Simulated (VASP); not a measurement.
## 1T-SnS2 monolayer under biaxial strain

Aim: strain 1T-SnS2 monolayer in both directions of its plane and follow energy, thickness and gap.

Main program and level: VASP 6.6.1; PBE with D3(BJ); plane waves and PAW (Sn, S), in the first sound run; inputs show where later runs differ.

## 1. Starting point

The cell holds 3 atoms: 1 Sn and 2 S. Its edges and angles: a = 3.700 Å, b = 3.700 Å, c = 22.000 Å, α = 90.0°, β = 90.0°, γ = 120.0°. Vacuum lies along c.

## 2. Relaxing the monolayer

The sheet's cell relaxes in its plane with the atoms, while the vacuum is kept.

Input file INCAR:

```
SYSTEM = SnS2
PREC = Normal
ENCUT = 350
EDIFF = 1E-06
NELM = 120
ISMEAR = 0
SIGMA = 0.03
LREAL = .FALSE.
ALGO = Normal
GGA = PE
IVDW = 12
NBANDS = 14
LORBIT = 11
LWAVE = .FALSE.
LCHARG = .FALSE.
KPAR = 4
IBRION = 2
NSW = 50
ISIF = 3
EDIFFG = -0.015
POTIM = 0.4
IDIPOL = 3
LDIPOL = .TRUE.
DIPOL = 0.5 0.5 0.5
LATTICE_CONSTRAINTS = .TRUE. .TRUE. .FALSE.
```

Input file POSCAR:

```
SnS2
1.0
    3.7000000000      0.0000000000      0.0000000000
   -1.8500000000      3.2042939940      0.0000000000
    0.0000000000      0.0000000000     22.0000000000
Sn S
1 2
Direct
    0.0000000000      0.0000000000      0.5000000000
    0.3333333333      0.6666666667      0.4318181818
    0.6666666667      0.3333333333      0.5681818182
```

Input file KPOINTS:

```
Automatic mesh
0
Gamma
9 9 1
0 0 0
```

Potentials, in the order of the species: Sn and S (PBE family, release 64).

Started as:

```
$ mpirun -np 4 vasp_std
```

The log of the run:

```text
[banner, memory and clock lines left out]
running    4 mpi-ranks, on    1 nodes
 distrk:  each k-point on    1 cores,    4 groups
 distr:  one band on    1 cores,    1 groups

 POSCAR found type information on POSCAR SnS
 POSCAR found :  2 types and       3 ions
 LDA part: xc-table for (Slater+PW92), standard interpolation
 POSCAR, INCAR and KPOINTS ok, starting setup
 FFT: planning ... GRIDC
 FFT: planning ... GRID_SOFT
 FFT: planning ... GRID
 WAVECAR not read
 entering main loop
       N       E                     dE             d eps       ncg     rms          rms(c)
DAV:   1     0.103220079518E+03    0.10322E+03   -0.39774E+03   336   0.580E+02
DAV:   2     0.396022045501E-01   -0.10318E+03   -0.96243E+02   552   0.135E+02
DAV:   3    -0.134311903028E+02   -0.13471E+02   -0.13206E+02   432   0.575E+01
DAV:   4    -0.137961251927E+02   -0.36493E+00   -0.36378E+00   432   0.120E+01
DAV:   5    -0.138055075630E+02   -0.93824E-02   -0.93815E-02   458   0.199E+00    0.788E+00
DAV:   6    -0.132983243486E+02    0.50718E+00   -0.64196E-01   432   0.459E+00    0.542E+00
DAV:   7    -0.132509839109E+02    0.47340E-01   -0.36852E-01   396   0.315E+00    0.991E-01
DAV:   8    -0.132391317355E+02    0.11852E-01   -0.38802E-02   438   0.122E+00    0.581E-01
DAV:   9    -0.132394093569E+02   -0.27762E-03   -0.41565E-03   420   0.421E-01    0.178E-01
DAV:  10    -0.132393494257E+02    0.59931E-04   -0.29926E-04   432   0.118E-01    0.109E-01
DAV:  11    -0.132394181282E+02   -0.68702E-04   -0.95716E-05   420   0.661E-02    0.231E-02
DAV:  12    -0.132394329120E+02   -0.14784E-04   -0.37928E-06   432   0.134E-02    0.135E-02
DAV:  13    -0.132394727041E+02   -0.39792E-04   -0.51894E-06   408   0.144E-02    0.980E-03
DAV:  14    -0.132394787301E+02   -0.60260E-05   -0.66780E-07   354   0.557E-03    0.513E-03
DAV:  15    -0.132395062409E+02   -0.27511E-04   -0.28210E-06   408   0.761E-03    0.108E-02
DAV:  16    -0.132395330847E+02   -0.26844E-04   -0.22584E-06   414   0.574E-03    0.570E-03
DAV:  17    -0.132395348236E+02   -0.17389E-05   -0.22898E-07   372   0.270E-03    0.226E-03
DAV:  18    -0.132395387786E+02   -0.39550E-05   -0.10747E-07   294   0.192E-03    0.591E-04
DAV:  19    -0.132395396370E+02   -0.85846E-06   -0.23762E-08   354   0.778E-04
   1 F= -.13919164E+02 E0= -.13919164E+02  d E =-.139192E+02
 curvature:   0.00 expect dE= 0.000E+00 dE for cont linesearch  0.000E+00
 trial: gam= 0.00000 g(F)=  0.735E-02 g(S)=  0.310E-01 ort = 0.000E+00 (trialstep = 0.100E+01)
 search vector abs. value=  0.383E-01
 bond charge predicted
       N       E                     dE             d eps       ncg     rms          rms(c)
DAV:   1    -0.132678722110E+02   -0.28333E-01   -0.14403E+00   336   0.714E+00    0.132E+00
DAV:   2    -0.132400249062E+02    0.27847E-01   -0.90917E-02   438   0.213E+00    0.706E-01
DAV:   3    -0.132339536668E+02    0.60712E-02   -0.20523E-02   420   0.751E-01    0.204E-01
DAV:   4    -0.132331676540E+02    0.78601E-03   -0.90289E-04   390   0.209E-01    0.111E-01
DAV:   5    -0.132329487774E+02    0.21888E-03   -0.49418E-04   432   0.131E-01    0.761E-02
DAV:   6    -0.132329556916E+02   -0.69142E-05   -0.40568E-05   474   0.385E-02    0.310E-02
DAV:   7    -0.132329567329E+02   -0.10413E-05   -0.99372E-06   450   0.203E-02    0.689E-03
DAV:   8    -0.132329593547E+02   -0.26218E-05   -0.52863E-07   342   0.498E-03    0.356E-03
DAV:   9    -0.132329657511E+02   -0.63965E-05   -0.58115E-07   336   0.403E-03    0.123E-03
DAV:  10    -0.132329723996E+02   -0.66485E-05   -0.51621E-07   340   0.337E-03    0.133E-03
DAV:  11    -0.132329791010E+02   -0.67014E-05   -0.33732E-07   336   0.242E-03    0.855E-04
DAV:  12    -0.132329814680E+02   -0.23670E-05   -0.90392E-08   348   0.130E-03    0.263E-04
DAV:  13    -0.132329830910E+02   -0.16231E-05   -0.41965E-08   306   0.852E-04    0.145E-04
DAV:  14    -0.132329838365E+02   -0.74544E-06   -0.23216E-08   330   0.554E-04
   2 F= -.13935597E+02 E0= -.13935597E+02  d E =-.164326E-01
[...]
3 F= -.13936056E+02 E0= -.13936056E+02  d E =-.168915E-01
[...]
4 F= -.13936049E+02 E0= -.13936049E+02  d E =-.168849E-01
[...]
5 F= -.13936181E+02 E0= -.13936181E+02  d E =-.132401E-03
 trial-energy change:   -0.000132  1 .order   -0.000134   -0.000157   -0.000111
 step:   3.3162(harm=  3.3162)  dis= 0.00540  next Energy=   -13.936318 (dE=-0.269E-03)
 bond charge predicted
       N       E                     dE             d eps       ncg     rms          rms(c)
DAV:   1    -0.132385049337E+02   -0.97842E-03   -0.31625E-02   348   0.966E-01    0.118E-01
DAV:   2    -0.132384700644E+02    0.34869E-04   -0.16662E-03   432   0.264E-01    0.557E-02
DAV:   3    -0.132384473594E+02    0.22705E-04   -0.59860E-05   438   0.521E-02    0.412E-02
DAV:   4    -0.132384321667E+02    0.15193E-04   -0.18432E-05   444   0.256E-02    0.153E-02
DAV:   5    -0.132384289964E+02    0.31703E-05   -0.66791E-06   414   0.152E-02    0.832E-03
DAV:   6    -0.132384283685E+02    0.62790E-06   -0.31626E-07   348   0.442E-03
   6 F= -.13936313E+02 E0= -.13936313E+02  d E =-.263716E-03
 curvature:  -1.64 expect dE=-0.136E-04 dE for cont linesearch -0.139E-07
 trial: gam= 0.01633 g(F)=  0.993E-06 g(S)=  0.733E-05 ort =-0.116E-05 (trialstep = 0.144E+01)
 search vector abs. value=  0.832E-05
 reached required accuracy - stopping structural energy minimisation
```

Wall time 25 s (4 MPI ranks of Intel Xeon Platinum 8559C (Emerald Rapids), shared host); peak memory 0.78 GiB.

The logs omit lines about the potential files and the build; timing stands in the text.

Parts of OUTCAR (step 2):

```text
ion  position               nearest neighbor table
   1  0.000  0.000  0.500-   2 2.61   3 2.61   2 2.61   3 2.61   3 2.61   2 2.61
   2  0.333  0.667  0.432-   1 2.61   1 2.61   1 2.61
   3  0.667  0.333  0.568-   1 2.61   1 2.61   1 2.61

  LATTYP: Found a hexagonal cell.
 ALAT       =     3.7000000000
 C/A-ratio  =     5.9459459459

 Subroutine GETGRP returns: Found 12 space group operations
 (whereof 12 operations were pure point group operations)

The static configuration has the point symmetry D_3d.

 Found     12 irreducible k-points:

   k-points           NKPTS =     12   k-points in BZ     NKDIM =     12   number of bands    NBANDS=     14

   dimension x,y,z NGX =    18 NGY =   18 NGZ =  108
   dimension x,y,z NGXF=    36 NGYF=   36 NGZF=  216

   ENCUT  =  350.0 eV  25.72 Ry    5.07 a.u.   5.64  5.64 33.56*2*pi/ulx,y,z

   NELECT =      16.0000    total number of electrons

 k-points in reciprocal lattice and weights: Automatic mesh
   0.00000000  0.00000000  0.00000000       0.012
   0.11111111 -0.00000000  0.00000000       0.074
   0.22222222 -0.00000000  0.00000000       0.074
   0.33333333 -0.00000000  0.00000000       0.074
   0.44444444 -0.00000000  0.00000000       0.074
   0.11111111  0.11111111  0.00000000       0.074
   0.22222222  0.11111111  0.00000000       0.148
   0.33333333  0.11111111  0.00000000       0.148
   0.44444444  0.11111111  0.00000000       0.074
   0.22222222  0.22222222  0.00000000       0.074
   0.33333333  0.22222222  0.00000000       0.148
   0.33333333  0.33333333  0.00000000       0.025

 Edisp (eV)   -0.69866

 dipolmoment           0.000000      0.000000      0.000000 electrons x Angstroem

 average (electrostatic) potential at core
       1 -52.7042       2 -94.3016       3 -94.3016

 E-fermi :  -3.8477

 k-point     1 :       0.0000    0.0000    0.0000
  band No.  band energies     occupation
    ...
      4      -4.9148      2.00000
      5      -4.4985      2.00000
      6      -4.4985      2.00000
      7      -4.1261      2.00000
      8      -4.1261      2.00000
      9      -1.5718      0.00000
     10      -0.1571      0.00000
     11       1.4521      0.00000
     12       1.4521      0.00000
     13       2.3433      0.00000
    ...

 k-point     2 :       0.1111   -0.0000    0.0000
  band No.  band energies     occupation
    ...
      4      -5.4188      2.00000
      5      -4.8584      2.00000
      6      -4.8490      2.00000
      7      -4.6329      2.00000
      8      -4.0396      2.00000
      9      -1.1457      0.00000
     10       0.4427      0.00000
     11       1.3011      0.00000
     12       1.7435      0.00000
     13       2.4959      0.00000
    ...

 k-point     3 :       0.2222   -0.0000    0.0000
  band No.  band energies     occupation
    ...
      4      -6.7763      2.00000
      5      -5.5596      2.00000
      6      -5.4396      2.00000
      7      -4.7044      2.00000
      8      -4.0789      2.00000
      9      -1.2655      0.00000
     10       0.8498      0.00000
     11       2.0644      0.00000
     12       2.3007      0.00000
     13       2.8196      0.00000
    ...

 Edisp (eV)   -0.69788

  Total      -0.01687    -0.01687    -0.02105     0.00000     0.00000     0.00000
  in kB      -0.10589    -0.10589    -0.13210     0.00000     0.00000     0.00000
  external pressure =       -0.11 kB  Pullay stress =        0.00 kB

  energy-cutoff  :      350.00
  volume of cell :      255.29
      direct lattice vectors                 reciprocal lattice vectors
     3.660517248 -0.000000000  0.000000000     0.273185436  0.157723685  0.000000000
    -1.830258624  3.170100928  0.000000000     0.000000000  0.315447370  0.000000000
     0.000000000  0.000000000 22.000000000     0.000000000  0.000000000  0.045454545

 POSITION                                       TOTAL-FORCE (eV/Angst)
 -----------------------------------------------------------------------------------
      0.00000      0.00000     11.00000         0.000000      0.000000      0.000000
     -0.00000      2.11340      9.51546        -0.000000     -0.000000      0.003587
      1.83026      1.05670     12.48454         0.000000      0.000000     -0.003587
 -----------------------------------------------------------------------------------
    total drift:                                0.000000     -0.000000      0.000000

  FREE ENERGIE OF THE ION-ELECTRON SYSTEM (eV)
  ---------------------------------------------------
  free  energy   TOTEN  =       -13.9363126161 eV

  energy  without entropy=      -13.9363126161  energy(sigma->0) =      -13.93631262

 reached required accuracy - stopping structural energy minimisation

 vacuum level on the upper side and lower side of the slab         2.604         2.604

 total charge
# of ion       s       p       d       tot
------------------------------------------
    1        1.229   1.549   0.391   3.168
    2        1.365   2.334   0.000   3.698
    3        1.365   2.334   0.000   3.698
--------------------------------------------------
tot          3.958   6.216   0.391  10.565

[... 3 further parts left out ...]
```

The gap is read on the k-mesh alone, so it is an upper bound where the band edges lie off the mesh. The data set Sn keeps the semicore shell frozen, which is cheaper and a little less accurate. The run keeps the 12 symmetry operations of its start, so it cannot find a distortion of lower symmetry.

The steps of the relaxation:

```
step  energy less that of the first step (eV)  largest force (eV/Å)  pressure (GPa)  volume (Å³)
   1                                   0.0000                0.3086           -0.64       260.83
   2                                  -0.0164                0.0064            0.10       253.52
   3                                  -0.0169                0.0401           -0.01       254.52
   4                                  -0.0169                0.0459           -0.02       254.65
   5                                  -0.0170                0.0339           -0.02       254.84
   6                                  -0.0171                0.0036           -0.01       255.29
```

```
cell as run  before  after  change
      a (Å)   3.700  3.661  -1.1 %
      b (Å)   3.700  3.661  -1.1 %
```

The atoms that moved most (Å, along periodic axes as changes of fractional coordinates times the final cell, across vacuum about the mean position):

```
atom     dx     dy      dz  length
  S2  0.000  0.000   0.015   0.015
  S3  0.000  0.000  -0.015   0.015
```

Final coordinates:

```xyz
3
Lattice="3.6605 0.0000 0.0000 -1.8303 3.1701 0.0000 0.0000 0.0000 22.0000" Properties=species:S:1:pos:R:3
Sn    0.0000    0.0000   11.0000
S     0.0000    2.1134    9.5155
S     1.8303    1.0567   12.4845
```

Numbers from this step:

- electronic cycles: 54
- electrons: 16
- free energy (TOTEN): -13.94 eV
- Fermi energy: -3.848 eV
- metallic: no
- dipole moment: 0, 0, 0 e·Å
- gap on the k-mesh: 1.641 eV
- least direct gap on the k-mesh: 1.891 eV

The run ended after 6 ionic steps, 0.017 eV below its first step, once forces and stress met EDIFFG = -0.015.

## 3. A second relaxation

The plane waves were chosen for the start cell, so the relaxation is repeated from its end.

Edit INCAR of step 2 so:

```diff
@@ -17,3 +17,3 @@
 IBRION = 2
-NSW = 50
+NSW = 30
 ISIF = 3
```

Input file POSCAR:

```
SnS2
1.0
    3.6605172478      0.0000000000      0.0000000000
   -1.8302586239      3.1701009276      0.0000000000
    0.0000000000      0.0000000000     22.0000000000
Sn S
1 2
Direct
    0.0000000000      0.0000000000      0.5000000000
    0.3333333333      0.6666666667      0.4325208170
    0.6666666667      0.3333333333      0.5674791830
```

KPOINTS is that of step 2.

Started as:

```
$ mpirun -np 4 vasp_std
```

The log of the run:

```text
[... set-up lines as in an earlier step ...]
 entering main loop
       N       E                     dE             d eps       ncg     rms          rms(c)
DAV:   1     0.105204572572E+03    0.10520E+03   -0.39485E+03   336   0.583E+02
DAV:   2    -0.130680988823E+01   -0.10651E+03   -0.10045E+03   598   0.132E+02
DAV:   3    -0.135070802660E+02   -0.12200E+02   -0.12025E+02   444   0.559E+01
DAV:   4    -0.138071710510E+02   -0.30009E+00   -0.29962E+00   426   0.109E+01
DAV:   5    -0.138150559850E+02   -0.78849E-02   -0.78825E-02   460   0.179E+00    0.826E+00
DAV:   6    -0.133055978976E+02    0.50946E+00   -0.64299E-01   414   0.455E+00    0.566E+00
DAV:   7    -0.132517301862E+02    0.53868E-01   -0.40086E-01   408   0.330E+00    0.998E-01
DAV:   8    -0.132378766039E+02    0.13854E-01   -0.46580E-02   426   0.132E+00    0.625E-01
DAV:   9    -0.132381527003E+02   -0.27610E-03   -0.44339E-03   420   0.433E-01    0.178E-01
DAV:  10    -0.132380823885E+02    0.70312E-04   -0.34055E-04   420   0.126E-01    0.126E-01
DAV:  11    -0.132381523007E+02   -0.69912E-04   -0.10172E-04   432   0.674E-02    0.286E-02
DAV:  12    -0.132381697647E+02   -0.17464E-04   -0.44192E-06   432   0.141E-02    0.118E-02
DAV:  13    -0.132382183690E+02   -0.48604E-04   -0.62193E-06   396   0.156E-02    0.109E-02
DAV:  14    -0.132382271450E+02   -0.87760E-05   -0.89730E-07   362   0.635E-03    0.636E-03
DAV:  15    -0.132382583116E+02   -0.31167E-04   -0.37070E-06   402   0.872E-03    0.126E-02
DAV:  16    -0.132382893814E+02   -0.31070E-04   -0.30383E-06   414   0.672E-03    0.646E-03
DAV:  17    -0.132382912713E+02   -0.18899E-05   -0.30859E-07   372   0.312E-03    0.215E-03
DAV:  18    -0.132382962474E+02   -0.49761E-05   -0.11908E-07   306   0.208E-03    0.649E-04
DAV:  19    -0.132382974187E+02   -0.11713E-05   -0.26964E-08   354   0.811E-04    0.422E-04
DAV:  20    -0.132382984135E+02   -0.99488E-06   -0.23973E-08   270   0.646E-04
   1 F= -.13936183E+02 E0= -.13936183E+02  d E =-.139362E+02
 curvature:   0.00 expect dE= 0.000E+00 dE for cont linesearch  0.000E+00
 trial: gam= 0.00000 g(F)=  0.115E-05 g(S)=  0.916E-05 ort = 0.000E+00 (trialstep = 0.100E+01)
 search vector abs. value=  0.103E-04
 reached required accuracy - stopping structural energy minimisation
```

It took 7.4 s on 4 MPI ranks; peak memory 0.77 GiB; 25 s of CPU time.

OUTCAR, selected parts (step 3):

```text
  LATTYP: Found a hexagonal cell.
 ALAT       =     3.6605172478
 C/A-ratio  =     6.0100795900

The static configuration has the point symmetry D_3d.

 Found     12 irreducible k-points:

   ENCUT  =  350.0 eV  25.72 Ry    5.07 a.u.   5.58  5.58 33.56*2*pi/ulx,y,z

   NELECT =      16.0000    total number of electrons

 E-fermi :  -3.8525

 k-point     1 :       0.0000    0.0000    0.0000
  band No.  band energies     occupation
    ...
      4      -4.9164      2.00000
      5      -4.5003      2.00000
      6      -4.5003      2.00000
      7      -4.1279      2.00000
      8      -4.1279      2.00000
      9      -1.5734      0.00000
     10      -0.1588      0.00000
     11       1.4505      0.00000
     12       1.4505      0.00000
     13       2.3233      0.00000
    ...

 k-point     2 :       0.1111    0.0000    0.0000
  band No.  band energies     occupation
    ...
      4      -5.4205      2.00000
      5      -4.8602      2.00000
      6      -4.8507      2.00000
      7      -4.6347      2.00000
      8      -4.0414      2.00000
      9      -1.1474      0.00000
     10       0.4410      0.00000
     11       1.2989      0.00000
     12       1.7419      0.00000
     13       2.4772      0.00000
    ...

 Edisp (eV)   -0.69788

  Total      -0.01887    -0.01887    -0.01897    -0.00000     0.00000     0.00000
  in kB      -0.11840    -0.11840    -0.11903    -0.00000     0.00000     0.00000
  external pressure =       -0.12 kB  Pullay stress =        0.00 kB

  energy-cutoff  :      350.00
  volume of cell :      255.29
      direct lattice vectors                 reciprocal lattice vectors
     3.660517248  0.000000000  0.000000000     0.273185436  0.157723685  0.000000000
    -1.830258624  3.170100928  0.000000000     0.000000000  0.315447370  0.000000000
     0.000000000  0.000000000 22.000000000     0.000000000  0.000000000  0.045454545

 POSITION                                       TOTAL-FORCE (eV/Angst)
 -----------------------------------------------------------------------------------
      0.00000      0.00000     11.00000         0.000000      0.000000      0.000000
     -0.00000      2.11340      9.51546        -0.000000      0.000000      0.003853
      1.83026      1.05670     12.48454         0.000000      0.000000     -0.003853
 -----------------------------------------------------------------------------------
    total drift:                                0.000000     -0.000000      0.000000

  FREE ENERGIE OF THE ION-ELECTRON SYSTEM (eV)
  ---------------------------------------------------
  free  energy   TOTEN  =       -13.9361826611 eV

  energy  without entropy=      -13.9361826611  energy(sigma->0) =      -13.93618266

 vacuum level on the upper side and lower side of the slab         2.638         2.638

 total charge
# of ion       s       p       d       tot
------------------------------------------
    1        1.229   1.549   0.391   3.168
    2        1.365   2.334   0.000   3.699
    3        1.365   2.334   0.000   3.699
--------------------------------------------------
tot          3.958   6.217   0.391  10.565

[... 5 parts as in an earlier step ...]

[... 7 further parts left out ...]
```

CONTCAR:

```
SnS2
   1.00000000000000
     3.6605172478000001    0.0000000000000000    0.0000000000000000
    -1.8302586239000000    3.1701009276000001    0.0000000000000000
     0.0000000000000000    0.0000000000000000   22.0000000000000000
  Sn              S
     1     2
Direct
     0.0000000000000000    0.0000000000000000    0.5000000000000000
     0.3333333332999970    0.6666666667000030    0.4325208169999968
     0.6666666667000030    0.3333333332999970    0.5674791830000032
```

Little changed from the start: no atom moved by 0.005 Å and no cell edge by 0.1 %.

Numbers from this step:

```yaml
electronic_cycles: 20
fermi_energy: -3.853 eV
```

The start already met the threshold, so nothing moved.

[end of part 1 of 7]

[Lines on the potential files, build, host, timing and source positions are cut from VASP's logs without a mark.]

[Logs are printed without paths, hosts, clocks, repeated set-up lines and the standing remarks that a program may print on its own settings, such as how far it seeks lower states.]

[Hosts, paths, dates, database ids (printed as entryN), source tags and the programs' standing remarks are cut or masked in the printed files.]

[Runs that stopped without an error message from VASP are left out.]

[In band tables of VASP the shares of atoms and orbitals are scaled to a sum of 1 inside the atoms' spheres.]
